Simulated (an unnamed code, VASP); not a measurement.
# CrTe2: VASP beside the unnamed code, part 2 of 3

Aim: how closely do two programs agree when they are given the same cell, functional and k mesh? The cell is taken from a series of runs on this material, whose earlier steps may have relaxed, scaled, displaced or heated it; both programs get it as it stands.

VASP 6.6.1 and the unnamed code.

So far: The structure; the unnamed code: zone-centre phonons, PBE.

## Step 3: VASP: zone-centre phonons, PBE

Level of this step: PBE, no spin polarisation; plane waves and PAW (Cr_pv, Te) (VASP).

The same cell, functional and mesh now go to VASP, with its own data sets.

Lines of VASP's logs that name or quote its potential files are left out.

INCAR reads:

```
SYSTEM = CrTe2
PREC = Accurate
ENCUT = 500
EDIFF = 1E-08
NELM = 120
ISMEAR = 0
SIGMA = 0.01
LREAL = .FALSE.
ALGO = Normal
GGA = PE
NBANDS = 18
LASPH = .TRUE.
LORBIT = 11
LWAVE = .FALSE.
LCHARG = .FALSE.
ISIF = 2
IBRION = 8
LEPSILON = .TRUE.
GGA_COMPAT = .FALSE.
EFERMI = MIDGAP
NELMDL = -8
KPAR = 2
```

POSCAR reads:

```
CrTe2
1.0
    3.4816133192      0.0000000000      0.0000000000
   -1.7408066596      3.0151655806      0.0000000000
    0.0000000000      0.0000000000     31.0000000000
Cr Te
1 2
Direct
    0.3333333333      0.6666666667      0.3225806452
    0.6666666666      0.3333333334      0.3776519681
    0.6666666666      0.3333333334      0.2675093223
```

KPOINTS reads:

```
Automatic mesh
0
Gamma
12 12 1
0 0 0
```

PAW data sets: Cr_pv and Te (PBE family, release 64).

Command:

```console
$ mpirun -np 2 vasp_std
```

The program printed:

```text
[banner, memory and clock lines left out]
running    2 mpi-ranks, on    1 nodes
 distrk:  each k-point on    1 cores,    2 groups
 distr:  one band on    1 cores,    1 groups

 POSCAR found type information on POSCAR CrTe
 POSCAR found :  2 types and       3 ions
 LDA part: xc-table for (Slater+PW92), standard interpolation
 POSCAR, INCAR and KPOINTS ok, starting setup
 FFT: planning ... GRIDC
 FFT: planning ... GRID_SOFT
 FFT: planning ... GRID
 WAVECAR not read
 entering main loop
       N       E                     dE             d eps       ncg     rms          rms(c)
DAV:   1     0.133198050664E+03    0.13320E+03   -0.10165E+04   876   0.927E+02
DAV:   2    -0.775068363337E+01   -0.14095E+03   -0.13844E+03   892   0.219E+02
DAV:   3    -0.175507195452E+02   -0.98000E+01   -0.97504E+01   870   0.561E+01
DAV:   4    -0.178625390849E+02   -0.31182E+00   -0.31169E+00  1032   0.983E+00
DAV:   5    -0.178680241471E+02   -0.54851E-02   -0.54848E-02  1022   0.126E+00
DAV:   6    -0.178682271495E+02   -0.20300E-03   -0.20300E-03  1060   0.196E-01
DAV:   7    -0.178682338489E+02   -0.66994E-05   -0.66992E-05  1068   0.365E-02
DAV:   8    -0.178682341035E+02   -0.25465E-06   -0.25467E-06  1026   0.680E-03    0.154E+01
DAV:   9    -0.258360568501E+02   -0.79678E+01   -0.11600E+02   754   0.636E+01    0.334E+01
DAV:  10    -0.162074159075E+02    0.96286E+01   -0.69526E+01   828   0.660E+01    0.710E+00
DAV:  11    -0.161927130650E+02    0.14703E-01   -0.20524E+00   714   0.734E+00    0.415E+00
DAV:  12    -0.160717824383E+02    0.12093E+00   -0.41480E-01   736   0.429E+00    0.225E+00
DAV:  13    -0.160552927763E+02    0.16490E-01   -0.54994E-02   770   0.143E+00    0.791E-01
DAV:  14    -0.160531659906E+02    0.21268E-02   -0.24505E-02   812   0.935E-01    0.178E-01
[...]
DAV:  27    -0.160536193086E+02   -0.95677E-06   -0.96006E-09   624   0.363E-04    0.286E-04
DAV:  28    -0.160536198119E+02   -0.50334E-06   -0.84603E-09   648   0.346E-04    0.461E-04
DAV:  29    -0.160536199408E+02   -0.12892E-06   -0.21610E-12   460   0.176E-04    0.142E-04
DAV:  30    -0.160536201291E+02   -0.18829E-06   -0.67025E-10   526   0.139E-04    0.782E-05
DAV:  31    -0.160536201501E+02   -0.21043E-07    0.60928E-10   430   0.619E-05    0.607E-05
DAV:  32    -0.160536201652E+02   -0.15034E-07    0.66209E-10   394   0.351E-05    0.310E-05
DAV:  33    -0.160536201753E+02   -0.10118E-07    0.68418E-10   402   0.321E-05    0.184E-05
DAV:  34    -0.160536201757E+02   -0.42883E-09    0.73742E-10   406   0.165E-05
   1 F= -.16053620E+02 E0= -.16053620E+02  d E =0.000000E+00
 Linear response reoptimize wavefunctions to high precision
DAV:   1    -0.160536201762E+02   -0.43838E-09    0.74051E-10   408   0.120E-05
DAV:   2    -0.160536201761E+02    0.47294E-10    0.75568E-10   424   0.757E-06
 Linear response G [H, r] |phi>, progress :
  Direction:   1
       N       E                     dE             d eps       ncg     rms
RMM:   1    -0.129024267175E+03   -0.12902E+03   -0.43860E+03  1023   0.850E+02
RMM:   2    -0.126776986404E+03    0.22473E+01   -0.55155E+01  1232   0.419E+01
RMM:   3    -0.127149760300E+03   -0.37277E+00   -0.59374E+00  1385   0.103E+01
RMM:   4    -0.127166368416E+03   -0.16608E-01   -0.30694E-01  1364   0.246E+00
RMM:   5    -0.127168072048E+03   -0.17036E-02   -0.35998E-02  1460   0.639E-01
RMM:   6    -0.127166841711E+03    0.12303E-02   -0.31881E-03  1518   0.175E-01
RMM:   7    -0.127166742776E+03    0.98935E-04   -0.34347E-04  1555   0.551E-02
RMM:   8    -0.127166736779E+03    0.59973E-05    0.10431E-04  1567   0.213E-02
RMM:   9    -0.127166756387E+03   -0.19609E-04   -0.45100E-04  1573   0.931E-03
RMM:  10    -0.127166742621E+03    0.13766E-04   -0.48753E-06  1554   0.541E-03
RMM:  11    -0.127166747653E+03   -0.50320E-05    0.25660E-05  1372   0.391E-03
RMM:  12    -0.127166744661E+03    0.29917E-05    0.12999E-04  1225   0.328E-03
[...]
RMM:  10    -0.234334943702E+00   -0.53441E-04   -0.14593E-04  1105   0.802E-02    0.143E-02
RMM:  11    -0.234478980782E+00   -0.14404E-03   -0.23592E-04  1110   0.243E-02    0.107E-02
RMM:  12    -0.234622070216E+00   -0.14309E-03   -0.47329E-05  1200   0.249E-02    0.110E-02
RMM:  13    -0.234834985564E+00   -0.21292E-03   -0.25833E-04  1206   0.224E-02    0.325E-03
RMM:  14    -0.234875808695E+00   -0.40823E-04    0.36712E-05  1206   0.979E-03    0.348E-03
RMM:  15    -0.234931741132E+00   -0.55932E-04   -0.57373E-05  1223   0.861E-03    0.181E-03
RMM:  16    -0.234924691367E+00    0.70498E-05   -0.46480E-06  1279   0.322E-03    0.916E-04
RMM:  17    -0.234907587724E+00    0.17104E-04   -0.42625E-06  1210   0.262E-03    0.827E-04
RMM:  18    -0.234900053311E+00    0.75344E-05   -0.87210E-06  1191   0.965E-04    0.286E-04
RMM:  19    -0.234894335340E+00    0.57180E-05   -0.21035E-05  1218   0.805E-04    0.342E-04
RMM:  20    -0.234893937318E+00    0.39802E-06   -0.10887E-07  1133   0.320E-04    0.106E-04
RMM:  21    -0.234894682668E+00   -0.74535E-06   -0.52641E-06  1132   0.299E-04    0.933E-05
RMM:  22    -0.234894511151E+00    0.17152E-06   -0.24126E-06   881   0.150E-04    0.502E-05
RMM:  23    -0.234894624190E+00   -0.11304E-06   -0.47442E-06   794   0.123E-04    0.656E-06
 change of polarisation eV/A/(eV/A) component  3 :    -0.000    -0.000     0.448
[...]
RMM:  20    -0.765181778720E+00    0.14586E-07   -0.55494E-07  3661   0.108E-04    0.188E-05
RMM:  21    -0.765181769262E+00    0.94585E-08   -0.45200E-07  4402   0.101E-04    0.227E-05
RMM:  22    -0.765181788202E+00   -0.18940E-07   -0.34080E-07  3017   0.943E-05    0.182E-05
RMM:  23    -0.765181792842E+00   -0.46402E-08   -0.27630E-07  3019   0.892E-05    0.181E-05
RMM:  24    -0.765181792557E+00    0.28496E-09   -0.21596E-07  2769   0.850E-05    0.196E-05
 first order change of Fermi-energy  -0.33124E-03
 force on displaced ion       1 direction 1 : -10.903   0.001   0.000
 Born effective charge ion    1 direction 1 :  -4.129   0.002   0.000
 Linear response progress:
  Degree of freedom:   2/  4
       N       E                     dE             d eps       ncg     rms          rms(c)
RMM:   1    -0.749026836275E+00   -0.74903E+00   -0.34928E+01   741   0.125E+02
RMM:   2    -0.837213840925E+00   -0.88187E-01   -0.11974E-01  1019   0.287E+00    0.159E-01
RMM:   3    -0.837981034592E+00   -0.76719E-03   -0.13990E-02  1128   0.535E-01    0.134E-01
RMM:   4    -0.838077779958E+00   -0.96745E-04   -0.48284E-04  1169   0.144E-01    0.873E-02
RMM:   5    -0.837634094103E+00    0.44369E-03   -0.37066E-04  1135   0.133E-01    0.241E-02
RMM:   6    -0.837528335576E+00    0.10576E-03   -0.19722E-05  1201   0.295E-02    0.158E-02
RMM:   7    -0.837400075846E+00    0.12826E-03   -0.88998E-06  1076   0.235E-02    0.196E-02
RMM:   8    -0.837367913069E+00    0.32163E-04   -0.49540E-06  1078   0.184E-02    0.471E-03
RMM:   9    -0.837345262970E+00    0.22650E-04   -0.11510E-06  1306   0.751E-03    0.121E-03
RMM:  10    -0.837344507852E+00    0.75512E-06   -0.54380E-07  1302   0.235E-03    0.536E-04
RMM:  11    -0.837337146272E+00    0.73616E-05   -0.83053E-08  1237   0.102E-03    0.149E-04
RMM:  12    -0.837336505990E+00    0.64028E-06   -0.16005E-07  1343   0.408E-04    0.713E-05
RMM:  13    -0.837336394495E+00    0.11149E-06   -0.70491E-08  1242   0.320E-04    0.549E-05
RMM:  14    -0.837336762609E+00   -0.36811E-06   -0.51601E-07  1316   0.201E-04    0.317E-05
RMM:  15    -0.837336892245E+00   -0.12964E-06    0.43999E-09  1313   0.156E-04    0.174E-05
RMM:  16    -0.837336823129E+00    0.69116E-07    0.83142E-08  1273   0.116E-04    0.124E-05
RMM:  17    -0.837336806789E+00    0.16339E-07   -0.16718E-07  1326   0.788E-05    0.459E-06
RMM:  18    -0.837336788694E+00    0.18095E-07   -0.10023E-07  1336   0.637E-05    0.201E-06
RMM:  19    -0.837336806065E+00   -0.17371E-07   -0.62718E-08  1352   0.510E-05    0.139E-06
RMM:  20    -0.837336813533E+00   -0.74677E-08   -0.21868E-08  1173   0.466E-05    0.108E-06
 first order change of Fermi-energy  -0.76094E-03
 force on displaced ion       1 direction 3 :   0.000  -0.000 -17.361
 Born effective charge ion    1 direction 3 :   0.000  -0.000  -0.180
 Linear response progress:
  Degree of freedom:   3/  4
       N       E                     dE             d eps       ncg     rms          rms(c)
RMM:   1    -0.370918991041E-01   -0.37092E-01    0.25668E-02  6336   0.111E+00
RMM:   2    -0.364893479066E-01    0.60255E-03   -0.17607E-03  4388   0.263E-01    0.644E-02
RMM:   3    -0.365260785011E-01   -0.36731E-04   -0.12477E-04  4550   0.689E-02    0.330E-02
RMM:   4    -0.365348313621E-01   -0.87529E-05   -0.17422E-05  4981   0.262E-02    0.188E-02
RMM:   5    -0.365466252593E-01   -0.11794E-04   -0.74349E-06  4875   0.171E-02    0.316E-03
RMM:   6    -0.365410141924E-01    0.56111E-05   -0.70642E-07  4356   0.816E-03    0.524E-03
RMM:   7    -0.365388971362E-01    0.21171E-05   -0.57548E-07  4166   0.566E-03    0.164E-03
RMM:   8    -0.365370445386E-01    0.18526E-05   -0.88521E-08  5874   0.172E-03    0.125E-03
RMM:   9    -0.365367529361E-01    0.29160E-06   -0.78906E-08  5661   0.438E-04    0.991E-04
RMM:  10    -0.365362202884E-01    0.53265E-06    0.10875E-08  5203   0.334E-04    0.222E-04
RMM:  11    -0.365363769190E-01   -0.15663E-06    0.92955E-09  6239   0.150E-04    0.625E-05
RMM:  12    -0.365363510965E-01    0.25823E-07    0.61681E-08  5904   0.675E-05    0.564E-05
RMM:  13    -0.365363200500E-01    0.31046E-07    0.41065E-09  5764   0.561E-05    0.663E-06
RMM:  14    -0.365363099852E-01    0.10065E-07   -0.15051E-08  5878   0.457E-05    0.543E-06
RMM:  15    -0.365363112145E-01   -0.12293E-08   -0.39327E-10  5774   0.412E-05    0.246E-06
 first order change of Fermi-energy   0.82584E-04
 force on displaced ion       2 direction 1 :  -5.200  -0.000   0.000
 Born effective charge ion    2 direction 1 :   2.064  -0.000   0.000
 Linear response progress:
  Degree of freedom:   4/  4
       N       E                     dE             d eps       ncg     rms          rms(c)
RMM:   1    -0.878871285879E-01   -0.87887E-01    0.63287E-02  1497   0.143E+00
RMM:   2    -0.869841439251E-01    0.90298E-03   -0.33925E-03  1140   0.344E-01    0.147E-01
RMM:   3    -0.875782814876E-01   -0.59414E-03   -0.21098E-03  1050   0.340E-01    0.286E-01
RMM:   4    -0.868379111130E-01    0.74037E-03   -0.10788E-03   990   0.262E-01    0.812E-02
RMM:   5    -0.868293532400E-01    0.85579E-05   -0.60691E-05  1069   0.549E-02    0.736E-02
RMM:   6    -0.868697960817E-01   -0.40443E-04   -0.25982E-05  1132   0.417E-02    0.183E-02
RMM:   7    -0.868796017223E-01   -0.98056E-05   -0.94982E-06  1110   0.211E-02    0.672E-03
RMM:   8    -0.868818902708E-01   -0.22885E-05   -0.16079E-06  1324   0.682E-03    0.496E-03
RMM:   9    -0.868855593709E-01   -0.36691E-05   -0.46017E-07  1098   0.296E-03    0.270E-03
RMM:  10    -0.868869508317E-01   -0.13915E-05   -0.11495E-07  1301   0.128E-03    0.146E-03
RMM:  11    -0.868886178877E-01   -0.16671E-05   -0.58635E-08  1299   0.620E-04    0.644E-04
RMM:  12    -0.868907036024E-01   -0.20857E-05    0.43854E-08  1116   0.660E-04    0.315E-04
RMM:  13    -0.868913517765E-01   -0.64817E-06   -0.23829E-08  1191   0.304E-04    0.179E-04
RMM:  14    -0.868931723594E-01   -0.18206E-05   -0.52468E-08  1212   0.406E-04    0.139E-04
RMM:  15    -0.868934613507E-01   -0.28899E-06   -0.15167E-07  1289   0.169E-04    0.951E-05
RMM:  16    -0.868934894751E-01   -0.28124E-07   -0.17625E-08  1322   0.191E-04    0.981E-05
RMM:  17    -0.868934971297E-01   -0.76546E-08   -0.92794E-08  1359   0.102E-04    0.524E-05
 first order change of Fermi-energy   0.99996E+00
 force on displaced ion       2 direction 3 :  -0.000   0.000 -10.448
 Born effective charge ion    2 direction 3 :   0.000   0.000   0.090
 Born effective charges drift removed
 Linear response finished
```

Hardware: 2 MPI ranks of Intel Xeon 6975P-C (Granite Rapids), shared host.

(Continued in part 3 of 3.)

[Lines on the potential files, build, host, timing and source positions are cut from VASP's logs without a mark.]

[Logs are printed without paths, hosts, clocks, repeated set-up lines and the standing remarks that a program may print on its own settings, such as how far it seeks lower states.]

[Hosts, paths, dates, database ids (printed as entryN), source tags and the programs' standing remarks are cut or masked in the printed files.]

[VASP runs that did not converge can be left out without a line of their own.]
